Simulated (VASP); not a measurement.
These are PBE GGA, VASP's PBE PAW potentials (set 64) (plane waves; VASP) values and carry that method's errors.

A VASP calculation is set up with these files.

INCAR:
```
! general
SYSTEM =Rb
PREC   =Accurate
ENCUT  =400
LREAL  =.FALSE.
LASPH  =.TRUE.

! electronic loop
EDIFF  =1E-4
NELM   =100
ALGO   =Normal
LMAXMIX=4

! smearing
ISMEAR =1
SIGMA  =0.1

! functional
GGA    =PE

! ions
ISIF   =2

! output
LWAVE  =.FALSE.
LCHARG =.FALSE.
```

File KPOINTS:
```
Automatic mesh
0
Gamma
8 8 8
0 0 0
```

**POSCAR**
```
Rb
1
   -2.8713500000     2.8833540000     2.8512290000
    2.8713500000    -2.8833540000     2.8512290000
    2.8713500000     2.8833540000    -2.8512290000
Rb
1
Direct
  0.0000000000   0.0000000000   0.0000000000
```

POTCAR, in this order: Rb_sv (PBE.64 set). Program: vasp_std.

The run wrote:

**OSZICAR**
```
       N       E                     dE             d eps       ncg     rms          rms(c)
DAV:   1     0.415019339061E+02    0.41502E+02   -0.29970E+03  1520   0.669E+02
DAV:   2     0.135149288980E+01   -0.40150E+02   -0.39911E+02  1600   0.135E+02
DAV:   3    -0.876462242602E+00   -0.22280E+01   -0.22258E+01  2136   0.351E+01
DAV:   4    -0.926592957407E+00   -0.50131E-01   -0.49907E-01  2328   0.465E+00
DAV:   5    -0.926914202569E+00   -0.32125E-03   -0.32124E-03  2440   0.287E-01    0.111E+00
DAV:   6    -0.927670028224E+00   -0.75583E-03   -0.16975E-03  2376   0.282E-01    0.666E-01
DAV:   7    -0.928682372295E+00   -0.10123E-02   -0.32280E-03  1928   0.387E-01    0.434E-02
DAV:   8    -0.928803439825E+00   -0.12107E-03   -0.12650E-04  2104   0.105E-01    0.149E-02
DAV:   9    -0.928810774460E+00   -0.73346E-05   -0.57731E-06  1192   0.212E-02
   1 F= -.92881077E+00 E0= -.92833588E+00  d E =-.142469E-02
```

**OUTCAR**
```
------------------------ aborting loop because EDIFF is reached ----------------------------------------
  FORCE on cell =-STRESS in cart. coord.  units (eV):
  Direction    XX          YY          ZZ          XY          YZ          ZX
  --------------------------------------------------------------------------------------
  Total       -0.0612638     -0.0561482     -0.0665297      0.0000000      0.0000000      0.0000000
  in kB       -1.0395323     -0.9527312     -1.1288861      0.0000000      0.0000000      0.0000000
  external PRESSURE =      -1.0403832 kB  Pullay stress =       0.0000000 kB
  volume of cell :       94.42
      direct lattice vectors                 reciprocal lattice vectors
    -2.871350000  2.883354000  2.851229000     0.000000000  0.173409162  0.175362975
     2.871350000 -2.883354000  2.851229000     0.174134118  0.000000000  0.175362975
     2.871350000  2.883354000 -2.851229000     0.174134118  0.173409162  0.000000000
 POSITION                                       TOTAL-FORCE (eV/Angst)
 -----------------------------------------------------------------------------------
      0.00000      0.00000      0.00000         0.000000      0.000000      0.000000
 -----------------------------------------------------------------------------------
    total drift:                                0.000000      0.000000     -0.000000
  FREE ENERGIE OF THE ION-ELECTRON SYSTEM (eV)
  ---------------------------------------------------
  free  energy   TOTEN  =        -0.9288107745 eV

  energy  without entropy=       -0.9273860806  energy(sigma->0) =       -0.92833588
```
(Selected blocks of OUTCAR.)

The compound is Rb in the bcc structure. The cell was not relaxed at this level, and it is slightly strained from cubic to body-centred orthorhombic. The run is one of a series of settings (EDIFF = 1E-4 against the base run), some of them coarse on purpose.
